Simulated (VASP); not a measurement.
Given:

```xyz
4
Lattice="1.8231 -3.1578 0.0000 1.8231 3.1578 0.0000 0.0000 0.0000 5.4966" Properties=species:S:1:pos:R:3 pbc="T T T"
Mn     0.0000     0.0000     2.7483
Mn     0.0000     0.0000     0.0000
As     1.8231     1.0526     1.3741
As     1.8231    -1.0526     4.1224
```
Starting moments (μB, in the order of the record's atoms Mn Mn As As): 2.9 2.9 -0.1 -0.1.

Level of theory: PBE GGA, VASP's PBE PAW potentials (set 64) (plane waves; VASP). Run with 480 eV cut-off, 10×10×6 Γ-centred mesh, first-order Methfessel-Paxton smearing of 0.10 eV, potentials Mn_pv As.

Each row applies one change to this cell, which was relaxed at other settings and keeps the small stress of the first row; at a fixed cut-off the stress holds a Pulay part, so it need not integrate to ΔE exactly. Stress is in GPa, positive when the cell is compressed.

| change | ΔE (meV/atom) | σxx | σyy | σzz | largest shear component, with its sign (GPa) | largest force (eV/Å) | moment (μB) |
|---|---|---|---|---|---|---|---|
| none | 0.0 | 0.11 | 0.11 | 0.07 | 0.00 | 0.000 | 5.58 |
| atom 4 (As) moved by 0.100 Å along z | 7.8 | 0.55 | 0.55 | 0.23 | 0.00 | 0.635 | 5.59 |
| atom 3 (As) moved by -0.100 Å along y | 9.4 | 1.75 | -1.16 | 0.45 | 0.00 | 0.721 | 5.57 |
| biaxial strain of -0.5 % in the xy plane | 0.8 | 1.05 | 1.05 | 0.72 | 0.00 | 0.000 | 5.51 |
| biaxial strain of -4.0 % in the xz plane | 38.6 | 11.26 | 5.18 | 9.79 | 0.00 | 0.367 | 4.90 |
| biaxial strain of -2.0 % in the xz plane | 9.9 | 4.99 | 2.32 | 4.51 | 0.00 | 0.153 | 5.27 |
| isotropic strain of -0.5 % | 1.4 | 1.41 | 1.41 | 1.51 | 0.00 | 0.000 | 5.48 |

Failed runs are left out, and for metals the shear rows, which the mesh's noise covers.

The compound is MnAs in the NiAs type structure. The spin order is the one that the start imposed; others were not tried in this run.
